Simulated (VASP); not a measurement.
Output of a VASP run:

**OSZICAR**
```
       N       E                     dE             d eps       ncg     rms          rms(c)
DAV:   1     0.322158915673E+03    0.32216E+03   -0.22639E+04  1860   0.167E+03
DAV:   2    -0.392165907320E+01   -0.32608E+03   -0.31781E+03  1958   0.358E+02
DAV:   3    -0.374661917710E+02   -0.33545E+02   -0.33051E+02  2226   0.115E+02
DAV:   4    -0.384720290098E+02   -0.10058E+01   -0.10026E+01  2239   0.201E+01
DAV:   5    -0.384957161179E+02   -0.23687E-01   -0.23676E-01  2319   0.311E+00    0.115E+01
DAV:   6    -0.372538926388E+02    0.12418E+01   -0.37604E+00  2622   0.516E+01    0.790E+00
DAV:   7    -0.372188940013E+02    0.34999E-01   -0.28928E+00  2070   0.102E+01    0.353E+00
DAV:   8    -0.372074133958E+02    0.11481E-01   -0.71083E-02  2668   0.235E+00    0.145E+00
DAV:   9    -0.372050431128E+02    0.23703E-02   -0.32064E-02  2432   0.243E+00    0.200E-01
DAV:  10    -0.372048389714E+02    0.20414E-03   -0.34897E-03  2886   0.969E-01    0.146E-01
DAV:  11    -0.372051113774E+02   -0.27241E-03   -0.92400E-04  2224   0.168E-01    0.560E-02
DAV:  12    -0.372051465224E+02   -0.35145E-04   -0.43578E-05  2285   0.459E-02    0.260E-02
DAV:  13    -0.372051614253E+02   -0.14903E-04   -0.63916E-05  2860   0.810E-02    0.103E-02
DAV:  14    -0.372051599192E+02    0.15062E-05   -0.16515E-05  2489   0.576E-02    0.647E-03
DAV:  15    -0.372051603794E+02   -0.46019E-06   -0.31290E-06  1890   0.123E-02
   1 F= -.37205160E+02 E0= -.37205160E+02  d E =-.372052E+02
```

**OUTCAR**
```
------------------------ aborting loop because EDIFF is reached ----------------------------------------
  FORCE on cell =-STRESS in cart. coord.  units (eV):
  Direction    XX          YY          ZZ          XY          YZ          ZX
  --------------------------------------------------------------------------------------
  Total       -0.0953494     -0.0953494      0.0176621      0.0000000      0.0000000      0.0000000
  in kB       -0.9864164     -0.9864164      0.1827198      0.0000000      0.0000000      0.0000000
  external PRESSURE =      -0.5967043 kB  Pullay stress =       0.0000000 kB
  volume of cell :      154.87
      direct lattice vectors                 reciprocal lattice vectors
    -2.712126456  2.712126456  5.263667952     0.000000000  0.184357185  0.094990794
     2.712126456 -2.712126456  5.263667952     0.184357185  0.000000000  0.094990794
     2.712126456  2.712126456 -5.263667952     0.184357185  0.184357185  0.000000000
 POSITION                                       TOTAL-FORCE (eV/Angst)
 -----------------------------------------------------------------------------------
      0.00000      0.00000      0.00000         0.000000     -0.000000      0.000000
      0.00000      2.71213      2.63183         0.000000     -0.000000     -0.000000
      0.00000      0.00000      5.26367         0.000000     -0.000000     -0.000000
      2.71213      0.00000      2.63183         0.000000     -0.000000     -0.000000
      1.25881      1.35606      6.57958         0.005135     -0.000000      0.000000
      1.35606     -1.25881      3.94775         0.000000     -0.005135     -0.000000
      1.45331      1.35606      1.31592        -0.005135     -0.000000     -0.000000
      1.35606      3.97094     -1.31592         0.000000      0.005135      0.000000
 -----------------------------------------------------------------------------------
    total drift:                                0.000002      0.000002     -0.000007
  FREE ENERGIE OF THE ION-ELECTRON SYSTEM (eV)
  ---------------------------------------------------
  free  energy   TOTEN  =       -37.2051603794 eV

  energy  without entropy=      -37.2051603793  energy(sigma->0) =      -37.20516038

 reached required accuracy - stopping structural energy minimisation
```
(Selected blocks of OUTCAR.)

### POSCAR
```
ZnSiP2
1
   -2.7121264558     2.7121264558     5.2636679519
    2.7121264558    -2.7121264558     5.2636679519
    2.7121264558     2.7121264558    -5.2636679519
Zn Si P
2 2 4
Direct
  1.0000000000   1.0000000000   1.0000000000
  0.7500000000   0.2500000000   0.5000000000
  0.5000000000   0.5000000000   1.0000000000
  0.2500000000   0.7500000000   0.5000000000
  0.8750000000   0.8570713903   0.4820713903
  0.1429286097   0.6250000000   0.0179286097
  0.3750000000   0.3929286097   0.5179286097
  0.6070713903   0.1250000000   0.9820713903
```

Q: Write an INCAR and KPOINTS that could have produced this output.

A: Several could match; the one computed here: the input of the run itself, PBE GGA, plane waves, VASP's PBE PAW potentials (set 64).

### INCAR
```
# general
SYSTEM  = ZnSiP2
PREC    = Accurate
ENCUT   = 500
LREAL   = F
LASPH   = T   # aspherical one-centre terms

# electronic loop
EDIFF   = 1E-6
NELM    = 100   # most electronic steps
ALGO    = Normal   # blocked Davidson
LMAXMIX = 4   # l cut-off of mixed one-centre charges

# smearing
ISMEAR  = 0   # Gaussian
SIGMA   = 0.05   # width (eV)

# functional
GGA     = PE   # PBE

# ions
IBRION  = 2   # conjugate gradients
NSW     = 40
ISIF    = 3
EDIFFG  = -0.02   # ionic stop

# output
LWAVE   = F
LCHARG  = F
```

File KPOINTS:
```
Automatic mesh
0
Gamma
6 6 6
0 0 0
```

POTCAR, in this order: Zn Si P (PBE.64 set). Program: vasp_std.

The compound is ZnSiP2 in the chalcopyrite structure. It was relaxed first.
